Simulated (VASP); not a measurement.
# SnTeS in VASP: a series of runs

Runs on SnTeS. Level: PBE+D3(BJ). Tasks: single point.

Everything below comes from runs of VASP 6.6.1. Logs are shortened: lines on timing, memory, paths and dates and some standing lists are left out, and cuts for length are marked.

**1. The cell of the first run**

The cell holds a slab with vacuum, 6 atoms: a = 3.590 Å, b = 3.590 Å, c = 25.592 Å, α = 90.00°, β = 90.00°, γ = 120.00°.

The cell was built by a generator and needn't be a form met in nature.

**2. Single point, PBE+D3(BJ) (upper layer slid by (1/6, 2/6) of the cell)**

File INCAR:

```
PREC = Accurate ; ENCUT = 520
EDIFF = 1E-6 ; ISMEAR = 0
SIGMA = 0.1 ; LREAL = F
LASPH = T ; NELM = 60
ALGO = Fast ; ISIF = 2
LWAVE = F ; LCHARG = F
LDIPOL = T ; IDIPOL = 3
DIPOL = 0.5 0.5 0.414 ; GGA = PE
IVDW = 12 ; NBANDS = 35
```

File KPOINTS:

```
regular mesh
0
Gamma
  9 9 1
```

File POSCAR:

```
SnTeS
1.0
    3.5898945112      0.0000000000      0.0000000000
   -1.7949472556      3.1089398436      0.0000000000
    0.0000000000      0.0000000000     25.5916173367
Sn S Te
2 2 2
Direct
    0.0000000000      0.0000000000      0.2734163536
    0.1666666667      0.3333333333      0.5796028898
    0.3333333333      0.6666666667      0.3339299957
    0.5000000000      1.0000000000      0.6401165320
    0.3333333333      0.6666666667      0.1758388280
    0.5000000000      1.0000000000      0.4820253642
```

Potentials or basis: VASP PAW PBE potentials, release 64 (Sn_d, S, Te).

Launch:

```bash
$ cat potpaw_PBE.64/Sn_d/POTCAR potpaw_PBE.64/S/POTCAR potpaw_PBE.64/Te/POTCAR > POTCAR
$ mpirun -np 1 vasp_std > vasp.out
```

OUTCAR:

```text
PREC = Accurate
   ENCUT = 520
   EDIFF = 1E-6
   ISMEAR = 0
   LREAL = F
   LASPH = T
   NELM = 60
   ISIF = 2
   GGA = PE
   IVDW = 12
 IVDW          = 12

 ion  position               nearest neighbor table
   1  0.000  0.000  0.273-   3 2.59   3 2.59   3 2.59   5 3.25   5 3.25   5 3.25
   2  0.167  0.333  0.580-   4 2.59   4 2.59   4 2.59   6 3.25   6 3.25   6 3.25
   3  0.333  0.667  0.334-   1 2.59   1 2.59   1 2.59
   4  0.500  0.000  0.640-   2 2.59   2 2.59   2 2.59
   5  0.333  0.667  0.176-   1 3.25   1 3.25   1 3.25
   6  0.500  0.000  0.482-   2 3.25   2 3.25   2 3.25

  LATTYP: Found a hexagonal cell.
 ALAT       =     3.5898945112
 C/A-ratio  =     7.1287936893

  Lattice vectors:

 A1 = (   3.5898945112,   0.0000000000,   0.0000000000)
 A2 = (  -1.7949472556,   3.1089398436,   0.0000000000)
 A3 = (   0.0000000000,   0.0000000000,  25.5916173367)

Analysis of symmetry for initial positions (statically):
=====================================================================
 Subroutine PRICEL returns:
 Original cell was already a primitive cell.

 Routine SETGRP: Setting up the symmetry group for a
 hexagonal supercell.

 Subroutine GETGRP returns: Found  2 space group operations
 (whereof  2 operations were pure point group operations)
 out of a pool of 24 trial point group operations.

The static configuration has the point symmetry C_1h.

Analysis of symmetry for dynamics (positions and initial velocities):
=====================================================================
 Subroutine PRICEL returns:
 Original cell was already a primitive cell.

 Routine SETGRP: Setting up the symmetry group for a
 hexagonal supercell.

 Subroutine GETGRP returns: Found  2 space group operations
 (whereof  2 operations were pure point group operations)
 out of a pool of 24 trial point group operations.

The dynamic configuration has the point symmetry C_1h.

 Subroutine INISYM returns: Found  2 space group operations
 (whereof  2 operations are pure point group operations),
 and found     1 'primitive' translations

----------------------------------------------------------------------------------------

                                     Primitive cell

  volume of cell :     285.6221

  direct lattice vectors                    reciprocal lattice vectors
     3.589894511  0.000000000  0.000000000     0.278559717  0.160826528  0.000000000
    -1.794947256  3.108939844  0.000000000     0.000000000  0.321653055  0.000000000
     0.000000000  0.000000000 25.591617337     0.000000000  0.000000000  0.039075295

  length of vectors
     3.589894511  3.589894511 25.591617337     0.321653055  0.321653055  0.039075295

  position of ions in fractional coordinates (direct lattice)
     0.000000000  0.000000000  0.273416354
     0.166666667  0.333333333  0.579602890
     0.333333333  0.666666667  0.333929996
     0.500000000  0.000000000  0.640116532
     0.333333333  0.666666667  0.175838828
     0.500000000  0.000000000  0.482025364

  ion indices of the primitive-cell ions
   primitive index   ion index
                 1           1
                 2           2
                 3           3
                 4           4
                 5           5
                 6           6

----------------------------------------------------------------------------------------

 KPOINTS: regular mesh

Automatic generation of k-mesh.
 Grid dimensions read from file:
 generate k-points for:    9    9    1

 Generating k-lattice:

  Cartesian coordinates                     Fractional coordinates (reciprocal lattice)
     0.030951080  0.017869614  0.000000000     0.111111111  0.000000000  0.000000000
     0.000000000  0.035739228  0.000000000     0.000000000  0.111111111  0.000000000
     0.000000000  0.000000000  0.039075295     0.000000000  0.000000000  1.000000000

  Length of vectors
     0.035739228  0.035739228  0.039075295

  Shift w.r.t. Gamma in fractional coordinates (k-lattice)
     0.000000000  0.000000000  0.000000000

 Subroutine IBZKPT returns following result:
 ===========================================

 Found     25 irreducible k-points:

 Following reciprocal coordinates:
            Coordinates               Weight
  0.000000  0.000000  0.000000      1.000000
  0.111111  0.000000  0.000000      4.000000
  0.000000  0.111111  0.000000      2.000000
  0.222222 -0.000000  0.000000      4.000000
  0.000000  0.222222  0.000000      2.000000
  0.333333  0.000000  0.000000      4.000000
[... 16 lines left out ...]
 -0.222222 -0.444444  0.000000      4.000000
  0.444444  0.333333  0.000000      4.000000
   k-points           NKPTS =     25   k-points in BZ     NKDIM =     25   number of bands    NBANDS=     35
   number of dos      NEDOS =    301   number of ions     NIONS =      6
   total plane-waves  NPLWV = 150528
   dimension x,y,z NGX =    28 NGY =   28 NGZ =  192
   dimension x,y,z NGXF=    56 NGYF=   56 NGZF=  384
   ions per type =               2   2   2
   NGX,Y,Z   is equivalent  to a cutoff of  12.97, 12.97, 12.47 a.u.
   NGXF,Y,Z  is equivalent  to a cutoff of  25.93, 25.93, 24.95 a.u.
 SYSTEM =  unknown system
   PREC   = accura    normal or accurate (medium, high low for compatibility)
   ISTART =      0    job   : 0-new  1-cont  2-samecut
   ICHARG =      2    charge: 1-file 2-atom 10-const
   ISPIN  =      1    spin polarized calculation?
   LNONCOLLINEAR =      F non collinear calculations
   LSORBIT =      F    spin-orbit coupling
   LASPH  =      T    aspherical Exc in radial PAW
   ENCUT  =  520.0 eV  38.22 Ry    6.18 a.u.   6.67  6.67 47.58*2*pi/ulx,y,z
   NELM   =     60;   NELMIN=  2; NELMDL= -5     # of ELM steps
   EDIFF  = 0.1E-05   stopping-criterion for ELM
   LREAL  =      F    real-space projection
   EDIFFG = 0.1E-04   stopping-criterion for IOM
   NSW    =      0    number of steps for IOM
   IBRION =     -1    ionic relax: 0-MD 1-quasi-New 2-CG
   NFREE  =      0    steps in history (QN), initial steepest desc. (CG)
   ISIF   =      2    stress and relaxation
   ISYM   =      2    0-nonsym 1-usesym 2-fastsym
   POTIM  = 0.5000    time-step for ionic-motion
   TEBEG  =    0.0;   TEEND  =   0.0 temperature during run
   PSTRESS=    0.0 pullay stress
   NELECT =      52.0000    total number of electrons
   NUPDOWN=      -1.0000    fix difference up-down
   EMIN   =  10.00;   EMAX   =-10.00  energy-range for DOS
   EFERMI =   0.00;   METHOD = LEGACY
   ISMEAR =     0;   SIGMA  =   0.10  broadening in eV -4-tet -1-fermi 0-gaus
   EFERMI_NEDOS =   21; number of points for ismear=-14 and -15
   IALGO  =     68    algorithm
   IMIX   =      4    mixing-type and parameters
     AMIX     =   0.40;   BMIX     =  1.00
     AMIX_MAG =   1.60;   BMIX_MAG =  1.00
  volume/ion in A,a.u.               =      47.60       321.25
  Fermi-wavevector in a.u.,A,eV,Ry     =   0.927852  1.753386 11.713382  0.860909
  Thomas-Fermi vector in A             =   2.053966
   LORBIT       =      0    0 simple, 1 ext, 2 COOP (PROOUT), +10 PAW based schemes
   GGA     = PE    functional components
   LHFCALC =     F    Hartree Fock is set to
   AEXX    =    0.0000 exact exchange contribution
   IVDW    =    12    specifies the selected vdW correction
   LEPSILON=     F    determine dielectric tensor
   LRPA    =     F    only Hartree local field effects (RPA)
 non-spin polarized calculation
 RMM-DIIS sequential band-by-band and
 Gauss-broadening in eV      SIGMA  =   0.10
  energy-cutoff  :      520.00
  volume of cell :      285.62
 maximum number of plane-waves:      7775
   NGX = 13   NGY = 13   NGZ = 95

 dipolmoment           0.000000      0.000000     -0.021438 electrons x Angstroem

 number of electron      51.9999998 magnetization

 dipolmoment           0.000000      0.000000      0.036826 electrons x Angstroem

 Free energy of the ion-electron system (eV)
  ---------------------------------------------------
  ext. energy  EPLUGINS =         0.00000000
  ---------------------------------------------------
  free energy    TOTEN  =       -22.13975720 eV

  energy without entropy =      -22.11776527  energy(sigma->0) =      -22.12876124

 E-fermi :   1.1605     XC(G=0):  -5.9144

 val. band max:        1.1416723598   @ k =   0.0000   0.3333   0.0000
 cond. band min:       1.2459517573   @ k =   0.0000   0.3333   0.0000
 fundamental gap:      0.1042793975
 Fermi energy:         1.1605202866

 k-point     1 :       0.0000    0.0000    0.0000
  band No.  band energies     occupation
      1     -20.3808      2.00000
      2     -20.3808      2.00000
      3     -20.3778      2.00000
      4     -20.3777      2.00000
      5     -20.3080      2.00000
      6     -20.3067      2.00000
[... 27 lines left out ...]
     34       6.0114      0.00000
     35       6.2952      0.00000

 k-point     2 :       0.1111    0.0000    0.0000
  band No.  band energies     occupation
      1     -20.3841      2.00000
      2     -20.3811      2.00000
      3     -20.3711      2.00000
      4     -20.3680      2.00000
      5     -20.3022      2.00000
      6     -20.3009      2.00000
[... 27 lines left out ...]
     34       6.1333      0.00000
     35       6.5195      0.00000

 k-point     3 :       0.0000    0.1111    0.0000
  band No.  band energies     occupation
      1     -20.3841      2.00000
      2     -20.3811      2.00000
      3     -20.3711      2.00000
      4     -20.3680      2.00000
      5     -20.3022      2.00000
      6     -20.3009      2.00000
[... 27 lines left out ...]
     34       6.1365      0.00000
     35       6.4955      0.00000
[... 723 lines left out ...]
 k-point    23 :      -0.2222   -0.4444    0.0000
  band No.  band energies     occupation
      1     -20.3919      2.00000
      2     -20.3896      2.00000
      3     -20.3311      2.00000
      4     -20.3285      2.00000
      5     -20.3211      2.00000
      6     -20.3189      2.00000
[... 27 lines left out ...]
     34       5.9486      0.00000
     35       7.7588      0.00000

 k-point    24 :       0.4444    0.3333    0.0000
  band No.  band energies     occupation
      1     -20.3920      2.00000
      2     -20.3897      2.00000
      3     -20.3310      2.00000
      4     -20.3284      2.00000
      5     -20.3210      2.00000
      6     -20.3188      2.00000
[... 27 lines left out ...]
     34       5.9319      0.00000
     35       7.6633      0.00000

 [... further k-points ...]

------------------------ aborting loop because EDIFF is reached ----------------------------------------

 vacuum level on the upper side and lower side of the slab       (xc-potential included)         0.116        -0.445

 Edisp (eV)   -1.86458

 E8    (eV) :    -0.8428

  FORCE on cell =-STRESS in cart. coord.  units (eV):
  Direction    XX          YY          ZZ          XY          YZ          ZX
  --------------------------------------------------------------------------------------
  -------------------------------------------------------------------------------------
  Total      -0.32162    -0.30986    -0.81352     0.00000     0.01182     0.00000
  in kB      -1.80410    -1.73814    -4.56340     0.00000     0.06628     0.00000
  external pressure =       -2.70 kB  Pullay stress =        0.00 kB

 VOLUME and BASIS-vectors are now :
 -----------------------------------------------------------------------------
  energy-cutoff  :      520.00
  volume of cell :      285.62
      direct lattice vectors                 reciprocal lattice vectors
     3.589894511  0.000000000  0.000000000     0.278559717  0.160826528  0.000000000
    -1.794947256  3.108939844  0.000000000     0.000000000  0.321653055  0.000000000
     0.000000000  0.000000000 25.591617337     0.000000000  0.000000000  0.039075295

 POSITION                                       TOTAL-FORCE (eV/Angst)
 -----------------------------------------------------------------------------------
      0.00000      0.00000      6.99717        -0.000000     -0.001729     -0.062966
      0.00000      1.03631     14.83298        -0.000000     -0.001563     -0.048086
     -0.00000      2.07263      8.54581        -0.000000     -0.017241      0.162735
      1.79495      0.00000     16.38162        -0.000000      0.000605     -0.009974
     -0.00000      2.07263      4.50000         0.000000      0.008265      0.039208
      1.79495      0.00000     12.33581        -0.000000      0.011663     -0.080917
 -----------------------------------------------------------------------------------
    total drift:                               -0.000000      0.000149      0.000595

  FREE ENERGIE OF THE ION-ELECTRON SYSTEM (eV)
  ---------------------------------------------------
  free  energy   TOTEN  =       -24.0043328836 eV

  energy  without entropy=      -23.9823409592  energy(sigma->0) =      -23.99333692

 vacuum level on the upper side and lower side of the slab         6.548         5.980
```

Wall time 4.4 min (1 thread of AMD EPYC 9R45 (Zen 5), shared host); peak memory 0.5 GiB.

Results:

```yaml
Free_energy: -24.0043 eV
Largest_force: 0.164 eV/Å
Band_gap_on_the_k_mesh: none (metal or under the smearing width)
Dispersion_energy_per_atom: -0.311 eV
```

Forces on the atoms (eV/Å):
```
Sn   0.000 -0.002 -0.063
Sn   0.000 -0.002 -0.048
S    0.000 -0.017  0.163
S    0.000  0.001 -0.010
Te   0.000  0.008  0.039
Te   0.000  0.012 -0.081
```

Levels at points of the mesh, in eV from the Fermi level:
```csv
k point,band 23,band 24,band 25,band 26,band 27,band 28,band 29,band 30
"(0.00, 0.00, 0.00)",-0.03,0.61,1.83,1.83,1.83,1.83,3.35,3.66
```

**3. Single point, PBE+D3(BJ) (upper layer slid by (2/6, 1/6) of the cell)**

File INCAR:

```
ALGO = Fast
DIPOL = 0.5 0.5 0.414
EDIFF = 1E-6
ENCUT = 520
GGA = PE
IDIPOL = 3
ISIF = 2
ISMEAR = 0
IVDW = 12
LASPH = T
LCHARG = F
LDIPOL = T
LREAL = F
LWAVE = F
NBANDS = 35
NELM = 80
PREC = Accurate
SIGMA = 0.1
```

File KPOINTS:

```
k-points
0
Gamma
  9 9 1
```

File POSCAR:

```
SnTeS
1.0
    3.5898945112      0.0000000000      0.0000000000
   -1.7949472556      3.1089398436      0.0000000000
    0.0000000000      0.0000000000     25.5916173367
Sn S Te
2 2 2
Direct
    0.0000000000      0.0000000000      0.2734163536
    0.3333333333      0.1666666667      0.5796028898
    0.3333333333      0.6666666667      0.3339299957
    0.6666666667      0.8333333333      0.6401165320
    0.3333333333      0.6666666667      0.1758388280
    0.6666666667      0.8333333333      0.4820253642
```

Potentials or basis: VASP PAW PBE potentials, release 64 (Sn_d, S, Te).

Launch:

```bash
$ cat potpaw_PBE.64/Sn_d/POTCAR potpaw_PBE.64/S/POTCAR potpaw_PBE.64/Te/POTCAR > POTCAR
$ mpirun -np 1 vasp_std > vasp.out
```

Wall time 4.4 min (1 thread of AMD EPYC 9R45 (Zen 5), shared host); peak memory 0.5 GiB.

The run converged. Its results:

| Property | Result |
| --- | --- |
| Free energy | -24.0025 eV |
| Largest force | 0.162 eV/Å |
| Band gap on the k mesh | none (metal or under the smearing width) |
| Dispersion energy per atom | -0.311 eV |

Forces in eV/Å, atoms in the order of the input:
```
Sn   0.000  0.000 -0.067
Sn  -0.001 -0.001 -0.054
S   -0.007 -0.004  0.162
S    0.001  0.000 -0.009
Te   0.002  0.001  0.040
Te   0.006  0.003 -0.072
```

Levels at points of the mesh, in eV from the Fermi level:
| k point | band 23 | band 24 | band 25 | band 26 | band 27 | band 28 | band 29 | band 30 |
| --- | --- | --- | --- | --- | --- | --- | --- | --- |
| (0.00, 0.00, 0.00) | -0.03 | 0.61 | 1.83 | 1.83 | 1.84 | 1.84 | 3.35 | 3.66 |
